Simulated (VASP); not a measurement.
All values below come from r2SCAN meta-GGA, VASP's PBE PAW potentials (set 64) (plane waves; VASP).

A VASP calculation is set up with these files.

**KPOINTS**
```
Automatic mesh
0
Gamma
9 9 9
0 0 0
```

**INCAR**
```
LMIXTAU = .TRUE.
ISMEAR = 0
EDIFF = 1E-6
PREC = Accurate
LASPH = .TRUE.   ! aspherical one-centre terms
NELM = 100   ! most electronic steps
LREAL = .FALSE.
SIGMA = 0.05
ENCUT = 520   ! plane-wave cut-off (eV)
EDIFFG = -0.01
LCHARG = .FALSE.
ALGO = Normal   ! blocked Davidson
LWAVE = .FALSE.
SYSTEM = AlN
METAGGA = R2SCAN
ISIF = 3   ! ions, shape and volume
NSW = 60
IBRION = 2
```

### POSCAR
```
AlN
1
    0.0000000000     2.1839950000     2.1839950000
    2.1839950000     0.0000000000     2.1839950000
    2.1839950000     2.1839950000     0.0000000000
Al N
1 1
Direct
  0.0000000000   0.0000000000   0.0000000000
  0.7500000000   0.7500000000   0.7500000000
```

POTCAR, in this order: Al N (PBE.64 set). Program: vasp_std.

The run wrote:

File OSZICAR:
```
       N       E                     dE             d eps       ncg     rms          rms(c)
DAV:   1     0.686911834341E+01    0.68691E+01   -0.43476E+03   592   0.876E+02
DAV:   2    -0.230000526811E+02   -0.29869E+02   -0.29150E+02   784   0.153E+02
DAV:   3    -0.235128409202E+02   -0.51279E+00   -0.51279E+00   584   0.263E+01
DAV:   4    -0.235152257694E+02   -0.23848E-02   -0.23848E-02   904   0.174E+00
DAV:   5    -0.235152293521E+02   -0.35827E-05   -0.35827E-05   600   0.471E-02    0.888E+00
DAV:   6    -0.188433172511E+02    0.46719E+01   -0.89327E+00   584   0.206E+01    0.398E+00
DAV:   7    -0.193088258075E+02   -0.46551E+00   -0.11696E+00   728   0.807E+00    0.222E+00
DAV:   8    -0.187493013049E+02    0.55952E+00   -0.86071E-01   560   0.698E+00    0.160E+00
DAV:   9    -0.191619098578E+02   -0.41261E+00   -0.22263E-01   560   0.481E+00    0.667E-01
DAV:  10    -0.191663657816E+02   -0.44559E-02   -0.35806E-02   568   0.147E+00    0.365E-01
DAV:  11    -0.191638727981E+02    0.24930E-02   -0.67000E-04   608   0.341E-01    0.323E-01
DAV:  12    -0.191730180513E+02   -0.91453E-02   -0.29718E-03   560   0.416E-01    0.127E-01
DAV:  13    -0.191798086980E+02   -0.67906E-02   -0.36368E-03   560   0.574E-01    0.451E-02
DAV:  14    -0.191798839284E+02   -0.75230E-04   -0.97934E-05   720   0.965E-02    0.599E-02
DAV:  15    -0.191797963940E+02    0.87534E-04   -0.40758E-04   632   0.133E-01    0.214E-02
DAV:  16    -0.191797101177E+02    0.86276E-04   -0.51735E-05   576   0.762E-02    0.512E-03
DAV:  17    -0.191797157866E+02   -0.56689E-05   -0.27794E-06   640   0.166E-02    0.633E-03
DAV:  18    -0.191797197171E+02   -0.39305E-05   -0.13003E-06   576   0.116E-02    0.528E-03
DAV:  19    -0.191797211014E+02   -0.13843E-05   -0.52903E-06   560   0.183E-02    0.190E-03
DAV:  20    -0.191797182391E+02    0.28623E-05   -0.28367E-07   304   0.612E-03    0.131E-03
DAV:  21    -0.191797193998E+02   -0.11607E-05   -0.17626E-08   296   0.183E-03    0.665E-04
DAV:  22    -0.191797190651E+02    0.33470E-06   -0.53931E-09   304   0.885E-04
   1 F= -.19179719E+02 E0= -.19179719E+02  d E =-.191797E+02
```

**OUTCAR**
```
------------------------ aborting loop because EDIFF is reached ----------------------------------------
  FORCE on cell =-STRESS in cart. coord.  units (eV):
  Direction    XX          YY          ZZ          XY          YZ          ZX
  --------------------------------------------------------------------------------------
  Total       -0.0161067     -0.0161067     -0.0161067      0.0000000      0.0000000      0.0000000
  in kB       -1.2385997     -1.2385997     -1.2385997      0.0000000      0.0000000      0.0000000
  external PRESSURE =      -1.2385997 kB  Pullay stress =       0.0000000 kB
  volume of cell :       20.83
      direct lattice vectors                 reciprocal lattice vectors
     0.000000000  2.183995000  2.183995000    -0.228938253  0.228938253  0.228938253
     2.183995000  0.000000000  2.183995000     0.228938253 -0.228938253  0.228938253
     2.183995000  2.183995000  0.000000000     0.228938253  0.228938253 -0.228938253
  FREE ENERGIE OF THE ION-ELECTRON SYSTEM (eV)
  ---------------------------------------------------
  free  energy   TOTEN  =       -19.1797190651 eV

  energy  without entropy=      -19.1797190651  energy(sigma->0) =      -19.17971907

 reached required accuracy - stopping structural energy minimisation
```
(Selected blocks of OUTCAR.)

The structure comes from a computed database's AlN entry (F-43m); how it stands against other phases isn't given here. The relaxation met its stopping criterion at the first step, so the cell stayed as it was given, with a small residual stress.
